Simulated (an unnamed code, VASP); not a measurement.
# Cross-check of TaS2 (1T-TaS2 monolayer) between VASP and the unnamed code, part 2 of 2

Aim: how closely do two programs agree when they are given the same cell, functional and k mesh? Of the first pair: The structure shown is the start of the unnamed-code relaxation below; VASP solves that cell, so the two are compared at the walk's first step.

VASP 6.6.1 and the unnamed code.

So far: Set-up; the unnamed code: relaxation, PBE with D3(BJ); VASP: single point, PBE with D3(BJ), start cell, pair 1.

**3. VASP: single point, PBE with D3(BJ), start cell, pair 1 (continued)**

Level of this step: PBE with D3(BJ); plane waves and PAW (S, Ta_pv) (VASP).

Numbers of over 12 decimals in the logs are rounded to 6 here.

Parts of OUTCAR (step 3):

```text
ion  position               nearest neighbor table
   1  0.667  0.333  0.292-   3 2.60   3 2.60   3 2.60
   2  0.333  0.667  0.406-   3 2.60   3 2.60   3 2.60
   3  0.000  0.000  0.349-   2 2.60   1 2.60   2 2.60   1 2.60   2 2.60   1 2.60

  LATTYP: Found a hexagonal cell.
 ALAT       =     3.3400000000
 C/A-ratio  =     9.2143473054

 Subroutine GETGRP returns: Found 12 space group operations
 (whereof  6 operations were pure point group operations)

The static configuration has the point symmetry C_3v.
 The point group associated with its full space group is D_3d.

 Found     19 irreducible k-points:

   k-points           NKPTS =     19   k-points in BZ     NKDIM =     19   number of bands    NBANDS=     17

   dimension x,y,z NGX =    24 NGY =   24 NGZ =  210
   dimension x,y,z NGXF=    48 NGYF=   48 NGZF=  420

   ENCUT  =  400.0 eV  29.40 Ry    5.42 a.u.   5.45  5.45 50.19*2*pi/ulx,y,z

   NELECT =      23.0000    total number of electrons

 k-points in reciprocal lattice and weights: Automatic mesh
   0.00000000  0.00000000  0.00000000       0.007
   0.08333333  0.00000000  0.00000000       0.042
   0.16666667  0.00000000  0.00000000       0.042
   0.25000000  0.00000000  0.00000000       0.042
   0.33333333 -0.00000000  0.00000000       0.042
   0.41666667  0.00000000  0.00000000       0.042
   0.50000000  0.00000000  0.00000000       0.021
   0.08333333  0.08333333  0.00000000       0.042
   0.16666667  0.08333333  0.00000000       0.083
[...]
0.33333333  0.25000000  0.00000000       0.083
   0.33333333  0.33333333  0.00000000       0.014

 dipolmoment           0.000000      0.000000      0.000003 electrons x Angstroem

 average (electrostatic) potential at core
       1 -94.8335       2 -94.8335       3 -47.0992

 E-fermi :  -3.2467

 k-point     1 :       0.0000    0.0000    0.0000
  band No.  band energies     occupation
    ...
      8      -5.7102      2.00000
      9      -5.7102      2.00000
     10      -3.3492      1.77173
     11      -3.3171      1.60677
     12      -3.3171      1.60677
     13      -2.6090      0.00001
     14      -2.6090      0.00001
     15       0.2261      0.00000
     16       0.2261      0.00000
     17       1.1338      0.00000

 k-point     2 :       0.0833    0.0000    0.0000
  band No.  band energies     occupation
    ...
      8      -5.6680      2.00000
      9      -5.3636      2.00000
     10      -4.1277      2.00000
     11      -3.6740      1.99961
     12      -3.2250      0.78596
     13      -2.4334      0.00000
     14      -2.2731      0.00000
     15       0.0072      0.00000
     16       0.2379      0.00000
     17       1.4058      0.00000

 k-point     3 :       0.1667    0.0000    0.0000
  band No.  band energies     occupation
    ...
      8      -5.5966      2.00000
      9      -5.4707      2.00000
     10      -5.1335      2.00000
     11      -4.1416      2.00000
     12      -3.3364      1.71453
     13      -2.2664      0.00000
     14      -1.8264      0.00000
     15      -0.1867      0.00000
     16       0.3119      0.00000
     17       1.9453      0.00000

 Edisp (eV)   -0.82052

  Total      -3.25810    -3.25810    -9.04313     0.00000     0.00000    -0.00000
  in kB     -17.55660   -17.55660   -48.72980     0.00000     0.00000    -0.00000
  external pressure =      -27.95 kB  Pullay stress =        0.00 kB

  energy-cutoff  :      400.00
  volume of cell :      297.33
      direct lattice vectors                 reciprocal lattice vectors
     3.340000000  0.000000000  0.000000000     0.299401198  0.172859353  0.000000000
    -1.670000000  2.892525000  0.000000000     0.000000000  0.345718706  0.000000000
     0.000000000  0.000000000 30.775920000     0.000000000  0.000000000  0.032492936

 POSITION                                       TOTAL-FORCE (eV/Angst)
 -----------------------------------------------------------------------------------
      1.67000      0.96417      9.00000         0.000000     -0.000000      2.586253
     -0.00000      1.92835     12.48796        -0.000000     -0.000000     -2.586253
      0.00000      0.00000     10.74398        -0.000000      0.000000     -0.000000
 -----------------------------------------------------------------------------------
    total drift:                                0.000000      0.000000      0.000018

  FREE ENERGIE OF THE ION-ELECTRON SYSTEM (eV)
  ---------------------------------------------------
  free  energy   TOTEN  =       -23.4436068644 eV

  energy  without entropy=      -23.4260144439  energy(sigma->0) =      -23.43481065

 vacuum level on the upper side and lower side of the slab         2.067         2.067

 total charge
# of ion       s       p       d       tot
------------------------------------------
    1        1.362   2.293   0.000   3.655
    2        1.362   2.293   0.000   3.655
    3        0.277   6.161   2.153   8.592
--------------------------------------------------
tot          3.002  10.747   2.153  15.902

[... 3 further parts left out ...]
```

**4. Comparison**

Known differences besides the potentials themselves: the unnamed code cuts the interaction across the vacuum, VASP repeats the sheet with a dipole correction (LDIPOL); the data sets hold 25 valence electrons in the unnamed code (on its default PAW (the set named soft_2) files) and 23 in VASP; the cutoff is 420 eV in the unnamed code and 400 eV in VASP. Total energies have different zeros and are not compared.

Forces (eV/Å; atoms numbered as in POSCAR):

```csv
atom,"unnamed code x, y, z","VASP x, y, z"
S1,"0.000, 0.000, 2.586","0.000, 0.000, 2.586"
S2,"0.000, 0.000, -2.586","0.000, 0.000, -2.586"
Ta3,"0.000, 0.000, 0.000","0.000, 0.000, 0.000"
```

The forces differ by 0.3 meV/Å r.m.s., which is 0.0 % of the r.m.s. force of 1.219 eV/Å (both taken over all components). Where the cell holds vacuum, a pressure given here is an average over it and none of the material.

**5. The unnamed code: relaxation, PBE with D3(BJ)**

This run makes the geometry at which the two programs are then compared.

The structure compared here is the end of the unnamed-code relaxation.

This is the run of step 2 again, met here at its other cell.

**6. VASP: single point, PBE with D3(BJ), relaxed cell, pair 2**

The same cell, functional, mesh and smearing now go to VASP, with its own data sets.

INCAR reads:

```
SYSTEM = TaS2
PREC = Accurate
ENCUT = 400
EDIFF = 1E-06
NELM = 120
ISMEAR = -1
SIGMA = 0.05
LREAL = .FALSE.
ALGO = Normal
GGA = PE
IVDW = 12
NBANDS = 17
LASPH = .TRUE.
LORBIT = 11
LWAVE = .FALSE.
LCHARG = .FALSE.
ISIF = 2
LDIPOL = .TRUE.
IDIPOL = 3
DIPOL = 0.5 0.5 0.349
LVHAR = .TRUE.
GGA_COMPAT = .FALSE.
NELMDL = -8
```

POSCAR reads:

```
TaS2
1.0
    3.3455158303      0.0000000000      0.0000000000
   -1.6727579152      2.8973016978      0.0000000000
    0.0000000000      0.0000000000     30.7759204846
S Ta
2 1
Direct
    0.6666666667      0.3333333333      0.2990572391
    0.3333333333      0.6666666667      0.3991496677
    0.0000000000      0.0000000000      0.3491034534
```

KPOINTS reads:

```
Automatic mesh
0
Gamma
12 12 1
0 0 0
```

The projector-augmented-wave data sets are S and Ta_pv (PBE family, release 64).

Launch:

```bash
$ mpirun -np 1 vasp_std
```

Output:

```text
[... set-up lines as in an earlier step ...]
 entering main loop
       N       E                     dE             d eps       ncg     rms          rms(c)
DAV:   1     0.124184039346E+03    0.12418E+03   -0.89470E+03   822   0.781E+02
DAV:   2    -0.103727761498E+02   -0.13456E+03   -0.13182E+03   890   0.182E+02
DAV:   3    -0.245864676705E+02   -0.14214E+02   -0.14054E+02   939   0.603E+01
DAV:   4    -0.247797727552E+02   -0.19331E+00   -0.19291E+00   953   0.844E+00
[...]
DAV:  24    -0.231509026885E+02   -0.31486E-05   -0.89314E-08   679   0.847E-04    0.249E-04
DAV:  25    -0.231509042220E+02   -0.15335E-05   -0.38234E-08   676   0.539E-04    0.478E-04
DAV:  26    -0.231509047218E+02   -0.49978E-06   -0.32774E-09   604   0.210E-04
   1 F= -.24005843E+02 E0= -.23999242E+02  d E =-.132026E-01
```

Hardware: 1 MPI rank of AMD EPYC 7B13 (Zen 3), shared host.

Parts of OUTCAR (step 6):

```text
 Edisp (eV)   -0.85494

  Total      -0.01007    -0.01007     0.00727     0.00000     0.00000     0.00000
  in kB      -0.05410    -0.05410     0.03903     0.00000     0.00000     0.00000
  external pressure =       -0.02 kB  Pullay stress =        0.00 kB

 POSITION                                       TOTAL-FORCE (eV/Angst)
 -----------------------------------------------------------------------------------
      1.67276      0.96577      9.20376        -0.000000      0.000000     -0.010751
     -0.00000      1.93153     12.28420         0.000000     -0.000000      0.010751
      0.00000      0.00000     10.74398        -0.000000      0.000000      0.000000
 -----------------------------------------------------------------------------------
    total drift:                               -0.000000      0.000000      0.000008

  FREE ENERGIE OF THE ION-ELECTRON SYSTEM (eV)
  ---------------------------------------------------
  free  energy   TOTEN  =       -24.0058430696 eV

  energy  without entropy=      -23.9926404352  energy(sigma->0) =      -23.99924175

[... 1 part as in an earlier step ...]

[... 2 further parts left out ...]
[key lines of the parts left out:]
E-fermi :  -2.9638
```

**7. Differences**

What differs besides the data sets and the points named for the pairs above, as far as they apply: the data sets hold 25 valence electrons in the unnamed code (on its default PAW (the set named soft_2) files) and 23 in VASP. Total energies have different zeros and are not compared.

The largest component of a force difference here is 8 meV/Å. Where the cell holds vacuum, a pressure given here is an average over it and none of the material.

**8. Outcome**

```json
{
  "r.m.s. force difference (single point, PBE with D3(BJ), start cell, pair 1)": "0.024 % of the r.m.s. force",
  "r.m.s. force difference (single point, PBE with D3(BJ), relaxed cell, pair 2)": "3.7 meV/Å"
}
```

The r.m.s. force difference is 3.7 meV/Å (single point, PBE with D3(BJ), relaxed cell, pair 2), within the 12 meV/Å picked in this series as the mark of a large difference. The data sets hold unlike numbers of valence electrons (25 in the unnamed code and 23 in VASP), so part of the differences may come from the potentials. How closely two codes agree says nothing of how well the functional describes the real material.

[Lines on the potential files, build, host, timing and source positions are cut from VASP's logs without a mark.]

[Logs are printed without paths, hosts, clocks, repeated set-up lines and the standing remarks that a program may print on its own settings, such as how far it seeks lower states.]

[Hosts, paths, dates, database ids (printed as entryN), source tags and the programs' standing remarks are cut or masked in the printed files.]

[VASP runs that did not converge can be left out without a line of their own.]
